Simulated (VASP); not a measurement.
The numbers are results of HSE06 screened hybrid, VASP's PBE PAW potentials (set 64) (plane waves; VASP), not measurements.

The input files of a VASP run:

KPOINTS:
```
Regular mesh
0
G
  1 1 1
```

### INCAR
```
SYSTEM = Ga36MgN36
PREC = Normal; ENCUT = 400; LREAL = Auto
LASPH = T; ISYM = 0; NELECT = 287.0
EDIFF = 1E-5; NELM = 50; NELMIN = 4
ALGO = Normal; LMAXMIX = 4
ISMEAR = 0; SIGMA = 0.05
GGA = PE; LHFCALC = T; AEXX = 0.25
HFSCREEN = 0.2; PRECFOCK = Fast
ISPIN = 2; MAGMOM = 73*0.0137; NUPDOWN = 1
ISIF = 0
LWAVE = F; LCHARG = F; LORBIT = 10
```

File POSCAR:
```
Ga36MgN36
1
    4.8683178927    -8.4321738171     0.0000000000
    4.8683178927     8.4321738171     0.0000000000
    0.0000000000     0.0000000000    10.5562839806
Ga N Mg
36 36 1
Direct
  0.2221056694   0.1109161824   0.2506621845
  0.1102734691   0.2216167119   0.0026281139
  0.2158502719   0.0980125417   0.7592149617
  0.0887423062   0.2109765836   0.4866411323
  0.2220079757   0.4443146128   0.2507020657
  0.1100608202   0.5563806083   0.0035998212
  0.2157790461   0.4505649452   0.7592373329
  0.1106787386   0.5556196193   0.5007023241
  0.2226781622   0.7779747946   0.2508298881
  0.1100501168   0.8867157571   0.0035358939
  0.2217433999   0.7772754026   0.7509228372
  0.1107126779   0.8883048846   0.5007121815
  0.5572903751   0.1091857558   0.2439851488
  0.4448091364   0.2215993710   0.0026944796
  0.5556472202   0.1107906276   0.7497621293
  0.4556085957   0.2106962459   0.4865789117
  0.5552324867   0.4441752417   0.2507507362
  0.4448050431   0.5562519896   0.0026668845
  0.5682133267   0.4504089789   0.7592653720
  0.4553013986   0.5777006353   0.4866015041
  0.5572358925   0.7812220876   0.2440446915
  0.4436080777   0.8883889407   0.9975498656
  0.5555353270   0.7775764449   0.7497896874
  0.4431154615   0.8879793222   0.5005004837
  0.8853375250   0.1092732921   0.2439869129
  0.7781757181   0.2229335528   0.9975502642
  0.8888488981   0.1108614778   0.7497448794
  0.7783139022   0.2230993661   0.5004982116
  0.8883773148   0.4437784909   0.2508743095
  0.7795514407   0.5563293339   0.0036648934
  0.8890483723   0.4446271449   0.7509706184
  0.7778706530   0.5555503183   0.5007368542
  0.8883851795   0.7778815260   0.2508591594
  0.7781120834   0.8884151791   0.9975624734
  0.8889887579   0.7772839193   0.7510957294
  0.7782057894   0.8881007965   0.5005749044
  0.2246504594   0.1158730748   0.4425655943
  0.1106499494   0.2218661589   0.1909182071
  0.2218229405   0.1101127205   0.9430641307
  0.1155985940   0.2242930720   0.6847032164
  0.2244140177   0.4418630603   0.4424369208
  0.1109772465   0.5553979472   0.1910983062
  0.2217818991   0.4447017396   0.9430887456
  0.1097073216   0.5566499393   0.6883897432
  0.2223671389   0.7778123292   0.4388549947
  0.1109959555   0.8888465452   0.1911105040
  0.2210425733   0.7770575223   0.9385766037
  0.1096210082   0.8858997210   0.6883865756
  0.5613347013   0.1050161837   0.4319861368
  0.4445513045   0.2218007737   0.1909324095
  0.5548721528   0.1116753066   0.9369554551
  0.4422513635   0.2240492274   0.6847027757
  0.5501857943   0.4415368285   0.4426760121
  0.4445155806   0.5558391932   0.1909374384
  0.5562022865   0.4445958074   0.9431195524
  0.4421106605   0.5508831473   0.6847149529
  0.5612264148   0.7890894702   0.4320449332
  0.4430948182   0.8881244664   0.1847537847
  0.5547713267   0.7761763042   0.9369773351
  0.4441365988   0.8884856054   0.6880803321
  0.8772956928   0.1050989332   0.4320539876
  0.7783526996   0.2233591971   0.1847726415
  0.8903804434   0.1117368402   0.9369315204
  0.7779281973   0.2222634210   0.6880868517
  0.8884267232   0.4439621875   0.4388740404
  0.7773211418   0.5552942090   0.1911540139
  0.8893964591   0.4455025266   0.9386426163
  0.7803320963   0.5566539496   0.6884819522
  0.8884918687   0.7776539271   0.4388421072
  0.7782844248   0.8881967016   0.1847835509
  0.8893560812   0.7770240585   0.9387061998
  0.7778531009   0.8885181945   0.6881333056
  0.3334713346   0.3330460265   0.6004377109
```

POTCAR, in this order: Ga N Mg (PBE.64 set). Program: vasp_gam. Read from the step before: WAVECAR.

Output of the run:

### OSZICAR
```
       N       E                     dE             d eps       ncg     rms          rms(c)
DAV:   1    -0.537183111100E+03   -0.53718E+03   -0.22546E+01   750   0.123E+01    0.963E+00
DAV:   2    -0.537347298507E+03   -0.16419E+00   -0.71552E-01   903   0.143E+00    0.659E+00
DAV:   3    -0.537308244229E+03    0.39054E-01   -0.20323E-02   840   0.368E-01    0.386E+00
DAV:   4    -0.537336749740E+03   -0.28506E-01   -0.31013E-02   852   0.362E-01    0.224E+00
DAV:   5    -0.537346787775E+03   -0.10038E-01   -0.26048E-02   906   0.341E-01    0.125E+00
DAV:   6    -0.537344042452E+03    0.27453E-02   -0.50055E-03   861   0.188E-01    0.703E-01
DAV:   7    -0.537342912576E+03    0.11299E-02   -0.15940E-03   930   0.111E-01    0.388E-01
DAV:   8    -0.537342522398E+03    0.39018E-03   -0.33860E-04   843   0.487E-02    0.218E-01
DAV:   9    -0.537342383033E+03    0.13937E-03   -0.87433E-05   843   0.228E-02    0.122E-01
DAV:  10    -0.537342344686E+03    0.38346E-04   -0.52622E-05   780   0.167E-02    0.669E-02
DAV:  11    -0.537342337179E+03    0.75072E-05   -0.20425E-05   516   0.102E-02
   1 F= -.53734234E+03 E0= -.53734234E+03  d E =-.482432E-07  mag=     1.0000
```

**OUTCAR**
```
------------------------ aborting loop because EDIFF is reached ----------------------------------------
  volume of cell :      866.68
      direct lattice vectors                 reciprocal lattice vectors
     4.868317893 -8.432173817  0.000000000     0.102704879 -0.059296690  0.000000000
     4.868317893  8.432173817  0.000000000     0.102704879  0.059296690  0.000000000
     0.000000000  0.000000000 10.556283981     0.000000000  0.000000000  0.094730305
  FREE ENERGIE OF THE ION-ELECTRON SYSTEM (eV)
  ---------------------------------------------------
  free  energy   TOTEN  =      -537.3423371790 eV

  energy  without entropy=     -537.3423371308  energy(sigma->0) =     -537.34233715

  exchange ACFDT corr.  =         0.00000000  see jH, gK, PRB 81, 115126

 total charge

# of ion       s       p       d       tot
------------------------------------------
    1        1.001   1.368   0.371   2.741
    2        1.003   1.379   0.377   2.759
    3        1.020   1.375   0.366   2.762
    4        1.036   1.420   0.387   2.843
    5        1.001   1.368   0.372   2.741
    6        1.005   1.383   0.376   2.764
    7        1.020   1.377   0.367   2.764
    8        0.997   1.359   0.370   2.726
    9        1.004   1.382   0.377   2.763
   10        1.005   1.384   0.376   2.765
   11        1.006   1.394   0.384   2.784
   12        0.997   1.359   0.370   2.726
   13        1.008   1.403   0.389   2.800
   14        1.003   1.380   0.377   2.759
   15        0.995   1.350   0.368   2.713
   16        1.036   1.421   0.388   2.845
   17        1.001   1.368   0.371   2.740
   18        1.003   1.379   0.377   2.759
   19        1.020   1.376   0.366   2.762
   20        1.036   1.420   0.387   2.843
   21        1.008   1.404   0.389   2.801
   22        1.005   1.384   0.377   2.767
   23        0.995   1.350   0.369   2.713
   24        1.009   1.409   0.393   2.811
   25        1.008   1.404   0.389   2.801
   26        1.005   1.384   0.377   2.766
   27        0.995   1.350   0.369   2.713
   28        1.009   1.409   0.392   2.811
   29        1.004   1.381   0.377   2.762
   30        1.005   1.384   0.376   2.765
   31        1.006   1.394   0.383   2.783
   32        0.997   1.359   0.370   2.726
   33        1.004   1.381   0.378   2.763
   34        1.005   1.385   0.378   2.768
   35        1.006   1.394   0.384   2.784
   36        1.009   1.410   0.393   2.812
   37        1.227   2.428   0.000   3.655
   38        1.226   2.445   0.000   3.671
   39        1.227   2.448   0.000   3.675
   40        1.230   2.429   0.000   3.660
   41        1.227   2.429   0.000   3.656
   42        1.227   2.444   0.000   3.671
   43        1.227   2.449   0.000   3.675
   44        1.226   2.459   0.000   3.685
   45        1.225   2.446   0.000   3.671
   46        1.227   2.445   0.000   3.672
   47        1.228   2.441   0.000   3.669
   48        1.226   2.459   0.000   3.685
   49        1.228   2.475   0.000   3.704
   50        1.227   2.444   0.000   3.671
   51        1.227   2.440   0.000   3.667
   52        1.230   2.429   0.000   3.660
   53        1.227   2.428   0.000   3.655
   54        1.226   2.444   0.000   3.671
   55        1.227   2.448   0.000   3.675
   56        1.230   2.429   0.000   3.659
   57        1.228   2.476   0.000   3.704
   58        1.227   2.450   0.000   3.677
   59        1.226   2.441   0.000   3.668
   60        1.225   2.442   0.000   3.667
   61        1.228   2.476   0.000   3.704
   62        1.227   2.450   0.000   3.677
   63        1.226   2.441   0.000   3.668
   64        1.225   2.442   0.000   3.668
   65        1.225   2.446   0.000   3.671
   66        1.227   2.445   0.000   3.672
   67        1.228   2.441   0.000   3.669
   68        1.226   2.459   0.000   3.685
   69        1.225   2.447   0.000   3.672
   70        1.226   2.451   0.000   3.677
   71        1.227   2.443   0.000   3.670
   72        1.225   2.443   0.000   3.668
   73        0.177   0.225   0.101   0.503
--------------------------------------------------
tot         80.613 138.104  13.712 232.430

 magnetization (x)

# of ion       s       p       d       tot
------------------------------------------
    1       -0.003  -0.000   0.005   0.002
    2       -0.003  -0.003   0.005  -0.000
    3       -0.001  -0.002   0.002  -0.001
    4       -0.001  -0.001   0.001   0.000
    5       -0.003  -0.001   0.005   0.001
    6       -0.004  -0.003   0.007   0.001
    7       -0.001  -0.002   0.001  -0.002
    8       -0.001  -0.001   0.002   0.000
    9       -0.003  -0.001   0.006   0.002
   10       -0.003  -0.003   0.006  -0.000
   11       -0.002  -0.002   0.003  -0.001
   12       -0.001  -0.001   0.002  -0.000
...
```
(Selected blocks of OUTCAR.)

The cell is charged, with a uniform compensating background. The supercell is sampled at Γ alone, which is coarse: total energies, pressure and levels can be off, energies of defects by several tenths of an eV.

The cell is a supercell with a defect, built from GaN (wurtzite): Mg_i, charge +3. Mg gives up only its two valence electrons. The third is missing from the host's valence band, and this hole, with its spin, is spread over the N atoms, so +3 isn't a charge state of the defect itself. The cell's shape comes from a PBE relaxation.
